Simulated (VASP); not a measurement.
# V in VASP: single point with r2SCAN

Aim: the single point of V with r2SCAN.

All numbers are computed with VASP 6.6.1; they aren't measurements. Logs are shortened: lines on timing, memory, paths and dates and some standing lists are left out, and cuts for length are marked.

## Step 1: Starting point

The cell holds a slab with vacuum, 1 atom: a = 2.841 Å, b = 2.841 Å, c = 14.000 Å, α = 90.00°, β = 90.00°, γ = 120.00°.

The cell was built by a generator and needn't be a form met in nature.

## Step 2: Single point, r2SCAN, collinear spin, typed start

The input, POSCAR:

```
V
1.0
    2.8410000000      0.0000000000      0.0000000000
   -1.4205000000      2.4603780000      0.0000000000
    0.0000000000      0.0000000000     14.0000000000
V
1
Direct
    0.0000000000      0.0000000000      0.5000000000
```

The input, INCAR.step1:

```
ALGO = Normal
EDIFF = 1E-4
ENCUT = 520
GGA = PE
ISMEAR = -1
ISPIN = 2
LASPH = True
LCHARG = False
LMAXMIX = 4
LREAL = False
LWAVE = True
MAGMOM = 1.5
NBANDS = 16
NELM = 150
PREC = Accurate
SIGMA = 0.1
```

The input, INCAR.step2:

```
ALGO = Normal
EDIFF = 1E-6
ENCUT = 520
ISIF = 2
ISMEAR = -1
ISPIN = 2
ISTART = 1
LASPH = True
LCHARG = False
LMAXMIX = 4
LMIXTAU = True
LORBIT = 11
LREAL = False
LWAVE = False
MAGMOM = 1.5
METAGGA = R2SCAN
NBANDS = 16
NELM = 150
PREC = Accurate
SIGMA = 0.1
```

The input, KPOINTS:

```
k-points
0
Gamma
  8 8 1
```

Potentials or basis: VASP PAW PBE potentials, release 64 (V_sv).

Command:

```bash
$ cat potpaw_PBE.64/V_sv/POTCAR > POTCAR
$ cp INCAR.step1 INCAR
$ mpirun -np 1 vasp_std > vasp.out
$ cp INCAR.step2 INCAR
$ mpirun -np 1 vasp_std > vasp.out
```

OUTCAR:

```text
EDIFF = 1E-6
   ENCUT = 520
   ISIF = 2
   ISMEAR = -1
   ISPIN = 2
   ISTART = 1
   LASPH = True
   LORBIT = 11
   LREAL = False
   METAGGA = R2SCAN
   NELM = 150
   PREC = Accurate

 ion  position               nearest neighbor table
   1  0.000  0.000  0.500-

  LATTYP: Found a hexagonal cell.
 ALAT       =     2.8410000000
 C/A-ratio  =     4.9278423090

  Lattice vectors:

 A1 = (   2.8410000000,   0.0000000000,   0.0000000000)
 A2 = (  -1.4205000000,   2.4603780000,   0.0000000000)
 A3 = (   0.0000000000,   0.0000000000,  14.0000000000)

Analysis of symmetry for initial positions (statically):
=====================================================================
 Subroutine PRICEL returns:
 Original cell was already a primitive cell.

 Routine SETGRP: Setting up the symmetry group for a
 hexagonal supercell.

 Subroutine GETGRP returns: Found 24 space group operations
 (whereof 24 operations were pure point group operations)
 out of a pool of 24 trial point group operations.

The static configuration has the point symmetry D_6h.

Analysis of symmetry for dynamics (positions and initial velocities):
=====================================================================
 Subroutine PRICEL returns:
 Original cell was already a primitive cell.

 Routine SETGRP: Setting up the symmetry group for a
 hexagonal supercell.

 Subroutine GETGRP returns: Found 24 space group operations
 (whereof 24 operations were pure point group operations)
 out of a pool of 24 trial point group operations.

The dynamic configuration has the point symmetry D_6h.

Analysis of structural, dynamic, and magnetic symmetry:
=====================================================================
 Subroutine PRICEL returns:
 Original cell was already a primitive cell.

 Routine SETGRP: Setting up the symmetry group for a
 hexagonal supercell.

 Subroutine GETGRP returns: Found 24 space group operations
 (whereof 24 operations were pure point group operations)
 out of a pool of 24 trial point group operations.

The overall configuration has the point symmetry D_6h.

 Subroutine INISYM returns: Found 24 space group operations
 (whereof 24 operations are pure point group operations),
 and found     1 'primitive' translations

----------------------------------------------------------------------------------------

                                     Primitive cell

[... 89 lines left out ...]
   EFERMI_NEDOS =   21; number of points for ismear=-14 and -15
   IALGO  =     38    algorithm
   IMIX   =      4    mixing-type and parameters
     AMIX     =   0.40;   BMIX     =  1.00
     AMIX_MAG =   1.60;   BMIX_MAG =  1.00
  volume/ion in A,a.u.               =      97.86       660.39
  Fermi-wavevector in a.u.,A,eV,Ry     =   0.835325  1.578536  9.493712  0.697768
  Thomas-Fermi vector in A             =   1.948865
   LORBIT       =     11    0 simple, 1 ext, 2 COOP (PROOUT), +10 PAW based schemes
   METAGGA = R2SCAN    functional components
   LHFCALC =     F    Hartree Fock is set to
   AEXX    =    0.0000 exact exchange contribution
   IVDW    =     0    specifies the selected vdW correction
   LEPSILON=     F    determine dielectric tensor
   LRPA    =     F    only Hartree local field effects (RPA)
 spin polarized calculation
  energy-cutoff  :      520.00
  volume of cell :       97.86
 maximum number of plane-waves:      2649
 NGX is ok and might be reduce to    24
   NGX = 11   NGY = 11   NGZ = 53

 number of electron      13.0000001 magnetization       0.0014690

 Free energy of the ion-electron system (eV)
  ---------------------------------------------------
  ext. energy  EPLUGINS =         0.00000000
  ---------------------------------------------------
  free energy    TOTEN  =       -11.21401802 eV

  energy without entropy =      -11.12774747  energy(sigma->0) =      -11.17088274

 E-fermi :  -2.2860     XC(G=0):  -3.4227

 val. band max:       -2.3930869248   @ k =   0.1250   0.1250   0.0000
 cond. band min:      -2.2483362517   @ k =   0.1250   0.0000   0.0000
 fundamental gap:      0.1447506731
 Fermi energy:        -2.2860280157

 spin component 1

 k-point     1 :       0.0000    0.0000    0.0000
  band No.  band energies     occupation
      1     -69.2841      1.00000
      2     -42.2498      1.00000
      3     -41.6228      1.00000
      4     -41.6228      1.00000
      5      -6.7967      1.00000
      6      -2.6439      0.97285
[... 166 lines left out ...]
      2     -42.1897      1.00000
      3     -41.9418      1.00000
      4     -41.8366      1.00000
      5      -3.1063      0.99973
      6      -2.7830      0.99310
[... 8 lines left out ...]
     15       9.1012      0.00000
     16       9.4276      0.00000
 Fermi energy:        -2.2860280157

 spin component 2

 k-point     1 :       0.0000    0.0000    0.0000
  band No.  band energies     occupation
      1     -69.2834      1.00000
      2     -42.2496      1.00000
      3     -41.6219      1.00000
      4     -41.6219      1.00000
      5      -6.7974      1.00000
      6      -2.6448      0.97308
[... 167 lines left out ...]
      3     -41.9408      1.00000
      4     -41.8357      1.00000
      5      -3.1054      0.99972
      6      -2.7831      0.99311
[... 8 lines left out ...]
     15       9.1292      0.00000
     16       9.4516      0.00000

------------------------ aborting loop because EDIFF is reached ----------------------------------------

  FORCE on cell =-STRESS in cart. coord.  units (eV):
  Direction    XX          YY          ZZ          XY          YZ          ZX
  --------------------------------------------------------------------------------------
  -------------------------------------------------------------------------------------
  Total       -4.6667389     -4.6667382     -0.1439853      0.0000000      0.0000000      0.0000000
  in kB      -76.4052109    -76.4052002     -2.3573686      0.0000000      0.0000000      0.0000000
  external PRESSURE =     -51.7225932 kB  Pullay stress =       0.0000000 kB

 VOLUME and BASIS-vectors are now :
 -----------------------------------------------------------------------------
  energy-cutoff  :      520.00
  volume of cell :       97.86
      direct lattice vectors                 reciprocal lattice vectors
     2.841000000  0.000000000  0.000000000     0.351988736  0.203220806  0.000000000
    -1.420500000  2.460378000  0.000000000     0.000000000  0.406441612  0.000000000
     0.000000000  0.000000000 14.000000000     0.000000000  0.000000000  0.071428571

 POSITION                                       TOTAL-FORCE (eV/Angst)
 -----------------------------------------------------------------------------------
      0.00000      0.00000      7.00000        -0.000000      0.000000      0.000000
 -----------------------------------------------------------------------------------
    total drift:                                0.000000      0.000000      0.000000

  FREE ENERGIE OF THE ION-ELECTRON SYSTEM (eV)
  ---------------------------------------------------
  free  energy   TOTEN  =       -11.2140180206 eV

  energy  without entropy=      -11.1277474678  energy(sigma->0) =      -11.17088274

 total charge

# of ion       s       p       d       tot
------------------------------------------
    1        2.284   6.079   2.875  11.237

 magnetization (x)

# of ion       s       p       d       tot
------------------------------------------
    1       -0.000  -0.000   0.000   0.000
```

OUTCAR.step1:

```text
EDIFF = 1E-4
   ENCUT = 520
   GGA = PE
   ISMEAR = -1
   ISPIN = 2
   LASPH = True
[... 600 lines left out ...]
 POSITION                                       TOTAL-FORCE (eV/Angst)
 -----------------------------------------------------------------------------------
      0.00000      0.00000      7.00000         0.000000      0.000000      0.000000
 -----------------------------------------------------------------------------------
    total drift:                               -0.000000      0.000000      0.000000

  FREE ENERGIE OF THE ION-ELECTRON SYSTEM (eV)
  ---------------------------------------------------
  free  energy   TOTEN  =        -6.3175988717 eV

  energy  without entropy=       -6.2208007033  energy(sigma->0) =       -6.26919979
```

OSZICAR.step1:

```text
N       E                     dE             d eps       ncg     rms          rms(c)
DAV:   1     0.874374748455E+02    0.87437E+02   -0.77221E+03   800   0.619E+02
DAV:   2    -0.595567963887E+01   -0.93393E+02   -0.90198E+02   736   0.203E+02
[... 22 lines left out ...]
DAV:  25    -0.631356250466E+01    0.21849E-03   -0.59683E-03   664   0.633E-01    0.147E-01
DAV:  26    -0.631636818784E+01   -0.28057E-02   -0.39434E-04   648   0.150E-01    0.102E-01
DAV:  27    -0.631728857534E+01   -0.92039E-03   -0.64733E-04   680   0.173E-01    0.746E-02
DAV:  28    -0.631739207803E+01   -0.10350E-03   -0.61754E-05   600   0.651E-02    0.805E-02
DAV:  29    -0.631754718286E+01   -0.15510E-03   -0.15976E-04   656   0.107E-01    0.271E-02
DAV:  30    -0.631759887167E+01   -0.51689E-04   -0.28122E-05   512   0.407E-02
   1 F= -.63175989E+01 E0= -.62691998E+01  d E =-.967982E-01  mag=     0.2073
```

Run time: 2.7 min. Hardware: 1 thread of Intel Xeon 6975P-C (Granite Rapids), shared host; peak memory 0.3 GiB.

Results:

| Quantity | Value |
| --- | --- |
| Free energy | -11.2140 eV |
| Band gap on the k mesh | none (metal or under the smearing width) |
| Net moment | 0.00 μB per cell |
| Valence electrons inside the program's atomic spheres | V 11.24 |

Levels at points of the mesh, in eV from the Fermi level:
Spin up:
| k point | band 2 | band 3 | band 4 | band 5 | band 6 | band 7 | band 8 | band 9 | band 10 | band 11 |
| --- | --- | --- | --- | --- | --- | --- | --- | --- | --- | --- |
| (0.00, 0.00, 0.00) | -39.96 | -39.34 | -39.34 | -4.51 | -0.36 | 0.37 | 0.52 | 0.52 | 1.57 | 1.57 |
| (0.50, 0.00, 0.00) | -39.91 | -39.73 | -39.43 | -1.88 | -1.00 | 1.08 | 1.15 | 1.94 | 2.73 | 6.81 |
Spin down:
```csv
k point,band 4,band 5,band 6,band 7,band 8,band 9
"(0.00, 0.00, 0.00)",-39.34,-4.51,-0.36,0.37,0.52,0.52
"(0.50, 0.00, 0.00)",-39.43,-1.88,-1.00,1.08,1.15,1.94
```

Caveat: the PAW data sets were made with another functional, which shifts forces and pressure a little.
